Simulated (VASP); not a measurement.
These are HSE06 screened hybrid, VASP's PBE PAW potentials (set 64) (plane waves; VASP 6.6.1) values and carry that method's errors.

A VASP calculation is set up with these files.

POSCAR:
```
Zn36O35S
1
    4.9323206951    -8.5430314022     0.0000000000
    4.9323206951     8.5430314022     0.0000000000
    0.0000000000     0.0000000000    10.5847754187
Zn O S
36 35 1
Direct
  0.2238998819   0.1117530650   0.2502429417
  0.1098646802   0.2215912315   0.0030644349
  0.2181229188   0.1095066785   0.7531053408
  0.1108243612   0.2218828324   0.4997924515
  0.2239566999   0.4454525914   0.2500690510
  0.1113203356   0.5558560627   0.0023901319
  0.2183375329   0.4419500669   0.7530016550
  0.1121352615   0.5566870640   0.5018467595
  0.2222855082   0.7777963153   0.2505967917
  0.1114166035   0.8887517051   0.0026165552
  0.2221293579   0.7777657458   0.7522917701
  0.1120390658   0.8883092523   0.5019204141
  0.5542683808   0.1116038787   0.2502626918
  0.4432448918   0.2199600218   0.9935286016
  0.5578525257   0.1093629737   0.7530502323
  0.4313160133   0.1957922062   0.5109662641
  0.5557950785   0.4443756628   0.2246069725
  0.4433108094   0.5566458165   0.9935714588
  0.5558247268   0.4443054158   0.7472491949
  0.4314765667   0.5682628703   0.5107716324
  0.5543711952   0.7759616571   0.2501386823
  0.4441010974   0.8887158243   0.0024746591
  0.5577688828   0.7814588615   0.7529702766
  0.4430497090   0.8878258257   0.5019239190
  0.8886412182   0.1109951739   0.2517110049
  0.7782587807   0.2216553924   0.0031632051
  0.8886664907   0.1110712097   0.7507862612
  0.7775526598   0.2223088825   0.4997463929
  0.8885058470   0.4457683083   0.2502714537
  0.7801879998   0.5567989777   0.9934751950
  0.8906931062   0.4420747772   0.7530496845
  0.8043787668   0.5687775735   0.5109890774
  0.8884425885   0.7761590159   0.2502414344
  0.7782755525   0.8899717896   0.0030157671
  0.8906547243   0.7819257654   0.7530969323
  0.7777506775   0.8885704081   0.4998487849
  0.2176234796   0.1066366944   0.4394270962
  0.1113759046   0.2223559399   0.1920784499
  0.2192731170   0.1099490020   0.9409601596
  0.1105308507   0.2219049281   0.6891452815
  0.2176722470   0.4439076346   0.4392726316
  0.1112343522   0.5555875727   0.1909579398
  0.2193734824   0.4425583667   0.9408823852
  0.1115809324   0.5561180145   0.6907612521
  0.2221936998   0.7775506311   0.4400676508
  0.1112133530   0.8889562706   0.1911167335
  0.2222948838   0.7777986094   0.9410802015
  0.1114424519   0.8886836657   0.6907831611
  0.5554611915   0.1062273809   0.4394982516
  0.4420554301   0.2175970177   0.1820218140
  0.5572937048   0.1100027459   0.9409409675
  0.4419450197   0.2173836943   0.6980381628
  0.4422247465   0.5577183727   0.1820274596
  0.5556678497   0.4444741701   0.9379459612
  0.4421748201   0.5576330954   0.6978932819
  0.5557863153   0.7822166903   0.4393922521
  0.4444949389   0.8888501701   0.1910144124
  0.5573511079   0.7806420549   0.9408894310
  0.4438394867   0.8884377821   0.6908477842
  0.8885825408   0.1108842798   0.4406186335
  0.7774759273   0.2225866538   0.1921802706
  0.8887309032   0.1110452063   0.9402360212
  0.7778144685   0.2220921897   0.6891458817
  0.8936827428   0.4444305744   0.4394470048
  0.7825490528   0.5580167085   0.1819934425
  0.8899961281   0.4426160483   0.9409379763
  0.7827211338   0.5580787929   0.6980956104
  0.8936228262   0.7824511424   0.4394076004
  0.7774706361   0.8883051563   0.1920290796
  0.8901653714   0.7808269548   0.9410028186
  0.7778474624   0.8891206432   0.6892190619
  0.5560389439   0.4443032463   0.4390118006
```

INCAR:
```
SYSTEM = Zn36O35S
PREC = Normal; ENCUT = 400; LREAL = Auto
LASPH = .TRUE.; ISYM = 0; NELECT = 650.0
EDIFF = 1E-5; NELM = 50; NELMIN = 4
ALGO = Normal; LMAXMIX = 4
ISMEAR = 0; SIGMA = 0.05
GGA = PE; LHFCALC = .TRUE.; AEXX = 0.25
HFSCREEN = 0.2; PRECFOCK = Fast
ISIF = 0
LWAVE = .FALSE.; LCHARG = .FALSE.
```

### KPOINTS
```
Automatic mesh
0
Gamma
1 1 1
0 0 0
```

POTCAR, in this order: Zn O S (PBE.64 set). Program: vasp_gam. Read from the step before: WAVECAR.

The resulting files:

File OSZICAR:
```
       N       E                     dE             d eps       ncg     rms          rms(c)
DAV:   1    -0.401425520788E+03   -0.40143E+03   -0.23591E+01   954   0.431E+01    0.103E+01
DAV:   2    -0.401247738442E+03    0.17778E+00   -0.11658E+01   948   0.144E+01    0.351E+00
DAV:   3    -0.401282766845E+03   -0.35028E-01   -0.95200E-01  1038   0.416E+00    0.199E+00
DAV:   4    -0.401287424443E+03   -0.46576E-02   -0.14475E-01   885   0.881E-01    0.111E+00
DAV:   5    -0.401282673643E+03    0.47508E-02   -0.42247E-03  1011   0.330E-01    0.655E-01
DAV:   6    -0.401280765765E+03    0.19079E-02   -0.13119E-03   993   0.139E-01    0.392E-01
DAV:   7    -0.401280230233E+03    0.53553E-03   -0.79106E-04   885   0.670E-02    0.236E-01
DAV:   8    -0.401280040098E+03    0.19013E-03   -0.94186E-05   705   0.363E-02    0.137E-01
DAV:   9    -0.401279969247E+03    0.70851E-04   -0.50614E-05   831   0.199E-02    0.808E-02
DAV:  10    -0.401279941530E+03    0.27717E-04   -0.10497E-05   489   0.138E-02    0.479E-02
DAV:  11    -0.401279929764E+03    0.11767E-04   -0.88628E-06   480   0.110E-02    0.290E-02
DAV:  12    -0.401279924148E+03    0.56153E-05   -0.41933E-06   453   0.132E-02
   1 F= -.40127992E+03 E0= -.40127992E+03  d E =-.824921E-11
```

OUTCAR:
```
------------------------ aborting loop because EDIFF is reached ----------------------------------------
  volume of cell :      892.02
      direct lattice vectors                 reciprocal lattice vectors
     4.932320695 -8.543031402  0.000000000     0.101372159 -0.058527234  0.000000000
     4.932320695  8.543031402  0.000000000     0.101372159  0.058527234  0.000000000
     0.000000000  0.000000000 10.584775419     0.000000000  0.000000000  0.094475316
  FREE ENERGIE OF THE ION-ELECTRON SYSTEM (eV)
  ---------------------------------------------------
  free  energy   TOTEN  =      -401.2799241482 eV

  energy  without entropy=     -401.2799241482  energy(sigma->0) =     -401.27992415

  exchange ACFDT corr.  =         0.00000000  see jH, gK, PRB 81, 115126
```
(Selected blocks of OUTCAR.)

The cell is charged, with a uniform compensating background. The supercell is sampled at Γ alone, which is coarse: total energies, pressure and levels can be off, energies of defects by several tenths of an eV.

The cell is a supercell with a defect, built from ZnO (wurtzite): S_O, charge -2. Sulfur is isovalent with oxygen, so the two extra electrons most likely fill the bottom of the host's conduction band, not a level bound to the defect, and the energy is then not that of a true charge state of the defect. The cell's shape comes from a PBE relaxation. The run is not spin-polarised, so no state with unpaired spins was tried.
